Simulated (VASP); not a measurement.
OSZICAR of a VASP run on ZnCu$_{2}$SnSe$_{4}$ (space group I-4):

File OSZICAR:
```
       N       E                     dE             d eps       ncg     rms          rms(c)
DAV:   1     0.566421488470E+03    0.56642E+03   -0.23254E+04  3120   0.137E+03
DAV:   2     0.526179182971E+02   -0.51380E+03   -0.50124E+03  3107   0.384E+02
DAV:   3    -0.266433336991E+02   -0.79261E+02   -0.77960E+02  4074   0.164E+02
DAV:   4    -0.311852684363E+02   -0.45419E+01   -0.44929E+01  3904   0.402E+01
DAV:   5    -0.313621604391E+02   -0.17689E+00   -0.17662E+00  4269   0.843E+00    0.124E+01
DAV:   6    -0.313937433279E+02   -0.31583E-01   -0.33377E+01  4668   0.871E+01    0.950E+00
DAV:   7    -0.294696409310E+02    0.19241E+01   -0.81872E+00  4072   0.658E+01    0.477E+00
DAV:   8    -0.296769059026E+02   -0.20726E+00   -0.38950E+00  4800   0.226E+01    0.328E+00
DAV:   9    -0.295648002857E+02    0.11211E+00   -0.12222E+00  4271   0.183E+01    0.695E-01
DAV:  10    -0.295615470017E+02    0.32533E-02   -0.92637E-02  4488   0.563E+00    0.211E-01
DAV:  11    -0.295624063485E+02   -0.85935E-03   -0.10725E-02  4802   0.196E+00    0.169E-01
DAV:  12    -0.295627320635E+02   -0.32571E-03   -0.22837E-03  4728   0.101E+00    0.676E-02
DAV:  13    -0.295627515377E+02   -0.19474E-04   -0.74302E-04  4909   0.430E-01    0.164E-02
DAV:  14    -0.295627641923E+02   -0.12655E-04   -0.87435E-05  4208   0.114E-01    0.122E-02
DAV:  15    -0.295627680017E+02   -0.38094E-05   -0.17403E-05  4458   0.558E-02    0.350E-03
DAV:  16    -0.295627688749E+02   -0.87318E-06   -0.22436E-06  2560   0.115E-02
   1 F= -.29562769E+02 E0= -.29562783E+02  d E =0.421602E-04
```

Q: Which electronic solver shows in the log?

A: It is blocked Davidson (ALGO = Normal, or the opening steps of other solvers). The INCAR had ALGO = Normal.

Q: Can the final energy be trusted as converged?

A: Self-consistency was reached. It stopped with EDIFF = 1E-6, NELM = 100 (PBE GGA, plane waves, VASP's PBE PAW potentials (set 64)).

The structure comes from a computed database's ZnCu2SnSe4 entry. The cell was not relaxed at this level. The run is one of a series of settings (KPOINTS 6×6×6 Γ-centred mesh against the base run), some of them coarse on purpose.
